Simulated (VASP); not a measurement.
# EuN (Pm-3m) in VASP: single point with PBE+U

Aim: the single point of EuN with PBE+U.

All numbers are computed with VASP 6.6.1; they aren't measurements. Logs are shortened: lines on timing, memory, paths and dates and some standing lists are left out, and cuts for length are marked.

### Step 1. The cell of the first run

It takes space group Pm-3m (No. 221, cubic). The conventional cell has a = 3.004 Å, b = 3.004 Å, c = 3.004 Å, α = 90.00°, β = 90.00°, γ = 90.00°. Within 3.4 Å of Eu (site symmetry m-3m) lie 8 N at 2.60 Å and 6 Eu at 3.00 Å. Within 3.4 Å of N (site symmetry m-3m) lie 8 Eu at 2.60 Å and 6 N at 3.00 Å.

### Step 2. Single point, PBE+U, collinear spin, ferrimagnetic start

INCAR

```
SYSTEM = EuN
ALGO = Normal
EDIFF = 1E-6
ENCUT = 600
GGA = PE
GGA_COMPAT = .False.
ISIF = 2
ISMEAR = 0
ISPIN = 2
LASPH = .True.
LCHARG = .False.
LDAU = .True.
LDAUJ = 0 0
LDAUL = 3 -1
LDAUPRINT = 1
LDAUTYPE = 2
LDAUU = 5 0
LMAXMIX = 6
LORBIT = 11
LREAL = .False.
LWAVE = .False.
MAGMOM = 7.06 -0.63
NBANDS = 22
NELM = 200
PREC = Accurate
SIGMA = 0.05
```

KPOINTS

```
k-points
0
Gamma
  6 6 6
  0 0 0
```

POSCAR

```
EuN
1.0
    3.0043400800      0.0000000000      0.0000000000
    0.0000000000      3.0043400800      0.0000000000
    0.0000000000      0.0000000000      3.0043400800
Eu N
1 1
Direct
    0.0000000000      0.0000000000      0.0000000000
    0.5000000000      0.5000000000      0.5000000000
```

Potentials or basis: VASP PAW PBE potentials, release 64 (Eu, N).

Command:

```
> cat potpaw_PBE.64/Eu/POTCAR potpaw_PBE.64/N/POTCAR > POTCAR
> mpirun -np 1 vasp_std > vasp.out
```

OUTCAR:

```text
SYSTEM = EuN
   EDIFF = 1E-6
   ENCUT = 600
   GGA = PE
   ISIF = 2
   ISMEAR = 0
   ISPIN = 2
   LASPH = .True.
   LORBIT = 11
   LREAL = .False.
   NELM = 200
   PREC = Accurate

 ion  position               nearest neighbor table
   1  0.000  0.000  0.000-   2 2.60   2 2.60   2 2.60   2 2.60   2 2.60   2 2.60   2 2.60   2 2.60

   2  0.500  0.500  0.500-   1 2.60   1 2.60   1 2.60   1 2.60   1 2.60   1 2.60   1 2.60   1 2.60

  LATTYP: Found a simple cubic cell.
 ALAT       =     3.0043400800

  Lattice vectors:

 A1 = (   3.0043400800,   0.0000000000,   0.0000000000)
 A2 = (   0.0000000000,   3.0043400800,   0.0000000000)
 A3 = (   0.0000000000,   0.0000000000,   3.0043400800)

Analysis of symmetry for initial positions (statically):
=====================================================================
 Subroutine PRICEL returns:
 Original cell was already a primitive cell.

 Routine SETGRP: Setting up the symmetry group for a
 simple cubic supercell.

 Subroutine GETGRP returns: Found 48 space group operations
 (whereof 48 operations were pure point group operations)
 out of a pool of 48 trial point group operations.

The static configuration has the point symmetry O_h .

Analysis of symmetry for dynamics (positions and initial velocities):
=====================================================================
 Subroutine PRICEL returns:
 Original cell was already a primitive cell.

 Routine SETGRP: Setting up the symmetry group for a
 simple cubic supercell.

 Subroutine GETGRP returns: Found 48 space group operations
 (whereof 48 operations were pure point group operations)
 out of a pool of 48 trial point group operations.

The dynamic configuration has the point symmetry O_h .

Analysis of structural, dynamic, and magnetic symmetry:
=====================================================================
 Subroutine PRICEL returns:
 Original cell was already a primitive cell.

 Routine SETGRP: Setting up the symmetry group for a
 simple cubic supercell.

 Subroutine GETGRP returns: Found 48 space group operations
 (whereof 48 operations were pure point group operations)
 out of a pool of 48 trial point group operations.

The overall configuration has the point symmetry O_h .

 Subroutine INISYM returns: Found 48 space group operations
 (whereof 48 operations are pure point group operations),
 and found     1 'primitive' translations

----------------------------------------------------------------------------------------

                                     Primitive cell

  volume of cell :      27.1174

  direct lattice vectors                    reciprocal lattice vectors
     3.004340080  0.000000000  0.000000000     0.332851799  0.000000000  0.000000000
     0.000000000  3.004340080  0.000000000     0.000000000  0.332851799  0.000000000
     0.000000000  0.000000000  3.004340080     0.000000000  0.000000000  0.332851799

  length of vectors
     3.004340080  3.004340080  3.004340080     0.332851799  0.332851799  0.332851799

  position of ions in fractional coordinates (direct lattice)
     0.000000000  0.000000000  0.000000000
     0.500000000  0.500000000  0.500000000

  ion indices of the primitive-cell ions
   primitive index   ion index
                 1           1
                 2           2

----------------------------------------------------------------------------------------

 KPOINTS: k-points

Automatic generation of k-mesh.
 Grid dimensions read from file:
 generate k-points for:    6    6    6

 Generating k-lattice:

[... 64 lines left out ...]
   POTIM  = 0.5000    time-step for ionic-motion
   TEBEG  =    0.0;   TEEND  =   0.0 temperature during run
   PSTRESS=    0.0 pullay stress
   NELECT =      22.0000    total number of electrons
   NUPDOWN=      -1.0000    fix difference up-down
   EMIN   =  10.00;   EMAX   =-10.00  energy-range for DOS
   EFERMI =   0.00;   METHOD = LEGACY
   ISMEAR =     0;   SIGMA  =   0.05  broadening in eV -4-tet -1-fermi 0-gaus
   EFERMI_NEDOS =   21; number of points for ismear=-14 and -15
   IALGO  =     38    algorithm
   IMIX   =      4    mixing-type and parameters
     AMIX     =   0.40;   BMIX     =  1.00
     AMIX_MAG =   1.60;   BMIX_MAG =  1.00
  volume/ion in A,a.u.               =      13.56        91.50
  Fermi-wavevector in a.u.,A,eV,Ry     =   1.526863  2.885352 31.719391  2.331309
  Thomas-Fermi vector in A             =   2.634838
   LORBIT       =     11    0 simple, 1 ext, 2 COOP (PROOUT), +10 PAW based schemes
 LDA+U is selected, type is set to LDAUTYPE =  2
   angular momentum for each species LDAUL =     3   -1
   U (eV)           for each species LDAUU =   5.0  0.0
   J (eV)           for each species LDAUJ =   0.0  0.0
   GGA     = PE    functional components
   LHFCALC =     F    Hartree Fock is set to
   AEXX    =    0.0000 exact exchange contribution
   IVDW    =     0    specifies the selected vdW correction
   LEPSILON=     F    determine dielectric tensor
   LRPA    =     F    only Hartree local field effects (RPA)
 spin polarized calculation
 Gauss-broadening in eV      SIGMA  =   0.05
  energy-cutoff  :      600.00
  volume of cell :       27.12
 maximum number of plane-waves:       931
   NGX = 13   NGY = 13   NGZ = 13

atom =   1  type =  1  l = 3

 onsite density matrix

spin component  1

  0.9848 -0.0000 -0.0048  0.0000  0.0000  0.0000  0.0000
 -0.0000  0.4110 -0.0000  0.0000 -0.0000  0.0000 -0.0000
 -0.0048 -0.0000  0.9873 -0.0000 -0.0000 -0.0000 -0.0000
  0.0000  0.0000 -0.0000  0.9811  0.0000 -0.0000  0.0000
  0.0000 -0.0000 -0.0000  0.0000  0.9873  0.0000  0.0048
  0.0000  0.0000 -0.0000 -0.0000  0.0000  0.9910  0.0000
  0.0000 -0.0000 -0.0000  0.0000  0.0048  0.0000  0.9848

spin component  2

  0.0055 -0.0000  0.0003 -0.0000 -0.0000 -0.0000  0.0000
 -0.0000  0.0221 -0.0000 -0.0000 -0.0000 -0.0000  0.0000
  0.0003 -0.0000  0.0054  0.0000  0.0000  0.0000  0.0000
 -0.0000 -0.0000  0.0000  0.0057 -0.0000  0.0000 -0.0000
 -0.0000 -0.0000  0.0000 -0.0000  0.0054  0.0000 -0.0003
 -0.0000 -0.0000  0.0000  0.0000  0.0000  0.0051 -0.0000
  0.0000  0.0000  0.0000 -0.0000 -0.0003 -0.0000  0.0055

 occupancies and eigenvectors

  o =  0.0051  v =  0.0000  0.0000  0.0000  0.0000  0.0000  0.0000  0.0000 -0.6124 -0.0000  0.7906 -0.0000  0.0001 -0.0005  0.0000      0.0000  0.0000  0.0000  0.0000  0.0000  0.0000  0.0000  0.0000  0.0000  0.0000  0.0000  0.0000  0.0000  0.0000
  o =  0.0051  v =  0.0000  0.0000  0.0000  0.0000  0.0000  0.0000  0.0000  0.0000 -0.0000 -0.0001  0.0000  0.7906 -0.0013  0.6124      0.0000  0.0000  0.0000  0.0000  0.0000  0.0000  0.0000  0.0000  0.0000  0.0000  0.0000  0.0000  0.0000  0.0000
  o =  0.0051  v =  0.0000  0.0000  0.0000  0.0000  0.0000  0.0000  0.0000  0.0003 -0.0000 -0.0004  0.0000 -0.0010 -1.0000 -0.0008      0.0000  0.0000  0.0000  0.0000  0.0000  0.0000  0.0000  0.0000  0.0000  0.0000  0.0000  0.0000  0.0000  0.0000
  o =  0.0057  v =  0.0000  0.0000  0.0000  0.0000  0.0000  0.0000  0.0000  0.7869  0.0000  0.6096 -0.0958  0.0020 -0.0000 -0.0026      0.0000  0.0000  0.0000  0.0000  0.0000  0.0000  0.0000  0.0000  0.0000  0.0000  0.0000  0.0000  0.0000  0.0000
  o =  0.0057  v =  0.0000  0.0000  0.0000  0.0000  0.0000  0.0000  0.0000 -0.0757 -0.0000 -0.0587 -0.9954  0.0005 -0.0000 -0.0007      0.0000  0.0000  0.0000  0.0000  0.0000  0.0000  0.0000  0.0000  0.0000  0.0000  0.0000  0.0000  0.0000  0.0000
  o =  0.0057  v =  0.0000  0.0000  0.0000  0.0000  0.0000  0.0000  0.0000  0.0026 -0.0000  0.0020 -0.0012 -0.6124 -0.0000  0.7906      0.0000  0.0000  0.0000  0.0000  0.0000  0.0000  0.0000  0.0000  0.0000  0.0000  0.0000  0.0000  0.0000  0.0000
  o =  0.0221  v =  0.0000  0.0000  0.0000  0.0000  0.0000  0.0000  0.0000  0.0000 -1.0000  0.0000  0.0000  0.0000  0.0000 -0.0000      0.0000  0.0000  0.0000  0.0000  0.0000  0.0000  0.0000  0.0000  0.0000  0.0000  0.0000  0.0000  0.0000  0.0000
  o =  0.4110  v =  0.0000  1.0000 -0.0000 -0.0000 -0.0000 -0.0000 -0.0000  0.0000  0.0000  0.0000  0.0000  0.0000  0.0000  0.0000      0.0000  0.0000  0.0000  0.0000  0.0000  0.0000  0.0000  0.0000  0.0000  0.0000  0.0000  0.0000  0.0000  0.0000
  o =  0.9811  v =  0.0000  0.0000  0.0000  0.5486 -0.5120 -0.0000  0.6610  0.0000  0.0000  0.0000  0.0000  0.0000  0.0000  0.0000      0.0000  0.0000  0.0000  0.0000  0.0000  0.0000  0.0000  0.0000  0.0000  0.0000  0.0000  0.0000  0.0000  0.0000
  o =  0.9811  v =  0.0000  0.0000 -0.0000  0.8361  0.3360 -0.0000 -0.4337  0.0000  0.0000  0.0000  0.0000  0.0000  0.0000  0.0000      0.0000  0.0000  0.0000  0.0000  0.0000  0.0000  0.0000  0.0000  0.0000  0.0000  0.0000  0.0000  0.0000  0.0000
  o =  0.9811  v = -0.7906 -0.0000 -0.6124  0.0000  0.0000  0.0000  0.0000  0.0000  0.0000  0.0000  0.0000  0.0000  0.0000  0.0000      0.0000  0.0000  0.0000  0.0000  0.0000  0.0000  0.0000  0.0000  0.0000  0.0000  0.0000  0.0000  0.0000  0.0000
  o =  0.9910  v =  0.0000  0.0000 -0.0000  0.0000 -0.7899 -0.0398 -0.6119  0.0000  0.0000  0.0000  0.0000  0.0000  0.0000  0.0000      0.0000  0.0000  0.0000  0.0000  0.0000  0.0000  0.0000  0.0000  0.0000  0.0000  0.0000  0.0000  0.0000  0.0000
  o =  0.9910  v =  0.6124 -0.0000 -0.7906  0.0000  0.0000  0.0000  0.0000  0.0000  0.0000  0.0000  0.0000  0.0000  0.0000  0.0000      0.0000  0.0000  0.0000  0.0000  0.0000  0.0000  0.0000  0.0000  0.0000  0.0000  0.0000  0.0000  0.0000  0.0000
  o =  0.9910  v =  0.0000 -0.0000 -0.0000 -0.0000  0.0314 -0.9992  0.0243  0.0000  0.0000  0.0000  0.0000  0.0000  0.0000  0.0000      0.0000  0.0000  0.0000  0.0000  0.0000  0.0000  0.0000  0.0000  0.0000  0.0000  0.0000  0.0000  0.0000  0.0000

 number of electron      21.9999997 magnetization       6.0195741

 Free energy of the ion-electron system (eV)
  ---------------------------------------------------
  ext. energy  EPLUGINS =         0.00000000
  ---------------------------------------------------
  free energy    TOTEN  =       -19.47995778 eV

  energy without entropy =      -19.47897793  energy(sigma->0) =      -19.47946786

 E-fermi :   4.9860     XC(G=0): -12.4030

 val. band max:        4.9629894834   @ k =   0.3333   0.0000   0.0000
 cond. band min:       5.0032067410   @ k =   0.1667   0.0000   0.0000
 fundamental gap:      0.0402172576
 Fermi energy:         4.9860326265

 spin component 1

 k-point     1 :       0.0000    0.0000    0.0000
  band No.  band energies     occupation
      1     -36.4771      1.00000
      2     -14.0684      1.00000
      3     -14.0684      1.00000
      4     -14.0684      1.00000
      5      -8.0832      1.00000
      6       1.5911      1.00000
[... 489 lines left out ...]
     21      18.2019      0.00000
     22      18.2019      0.00000
 Fermi energy:         4.9860326265

 spin component 2

 k-point     1 :       0.0000    0.0000    0.0000
  band No.  band energies     occupation
      1     -33.6496      1.00000
      2     -11.9309      1.00000
      3     -11.9309      1.00000
      4     -11.9309      1.00000
      5      -8.5427      1.00000
      6       5.0052      0.29410
[... 489 lines left out ...]
     21      19.6376      0.00000
     22      19.6376      0.00000

------------------------ aborting loop because EDIFF is reached ----------------------------------------

  FORCE on cell =-STRESS in cart. coord.  units (eV):
  Direction    XX          YY          ZZ          XY          YZ          ZX
  --------------------------------------------------------------------------------------
  -------------------------------------------------------------------------------------
  Total        1.9895981      1.9895981      1.9895981     -0.0000000     -0.0000000     -0.0000000
  in kB      117.5516306    117.5516306    117.5516306     -0.0000000     -0.0000000     -0.0000000
  external PRESSURE =     117.5516306 kB  Pullay stress =       0.0000000 kB

 VOLUME and BASIS-vectors are now :
 -----------------------------------------------------------------------------
  energy-cutoff  :      600.00
  volume of cell :       27.12
      direct lattice vectors                 reciprocal lattice vectors
     3.004340080  0.000000000  0.000000000     0.332851799  0.000000000  0.000000000
     0.000000000  3.004340080  0.000000000     0.000000000  0.332851799  0.000000000
     0.000000000  0.000000000  3.004340080     0.000000000  0.000000000  0.332851799

 POSITION                                       TOTAL-FORCE (eV/Angst)
 -----------------------------------------------------------------------------------
      0.00000      0.00000      0.00000         0.000000      0.000000      0.000000
      1.50217      1.50217      1.50217         0.000000      0.000000      0.000000
 -----------------------------------------------------------------------------------
    total drift:                                0.000000      0.000000     -0.000000

  FREE ENERGIE OF THE ION-ELECTRON SYSTEM (eV)
  ---------------------------------------------------
  free  energy   TOTEN  =       -19.4799577847 eV

  energy  without entropy=      -19.4789779261  energy(sigma->0) =      -19.47946786

 total charge

# of ion       s       p       d       f       tot
--------------------------------------------------
    1        2.059   5.763   0.610   6.372  14.803
    2        1.249   2.358   0.000   0.000   3.607
--------------------------------------------------
tot          3.308   8.120   0.610   6.372  18.410

 magnetization (x)

# of ion       s       p       d       f       tot
--------------------------------------------------
    1       -0.005  -0.105   0.123   6.267   6.280
    2       -0.019  -0.352   0.000   0.000  -0.371
--------------------------------------------------
tot         -0.024  -0.457   0.123   6.267   5.909
```

Run time: 37 s. Hardware: 1 thread of Intel Xeon 8481C, shared host; peak memory 0.17 GiB.

What came out:

* Free energy: -19.4800 eV
* Pressure: 11.8 GPa
* Band gap on the k mesh: zero (filled and empty bands overlap)
* Net moment: 6.02 μB per cell
* Site moments: Eu +6.28; N -0.37 μB
* Valence electrons inside the program's atomic spheres: Eu 14.80; N 3.61

Eigenvalues of the final occupation matrices:
```
    site  spin  trace                         eigenvalues
site 1 f     1   6.33  0.41 0.98 0.98 0.98 0.99 0.99 0.99
site 1 f     2   0.05  0.01 0.01 0.01 0.01 0.01 0.01 0.02
```

Caveat: the cell stands under pressure; spin-orbit coupling is left out, which moves the levels of the heavy elements; a cell with one magnetic atom can't hold antiferromagnetic order, which such compounds often take. The state reached can hang on the start; a lower one may exist.

The gap in the log of VASP goes by the Fermi energy; the results here count the filled bands.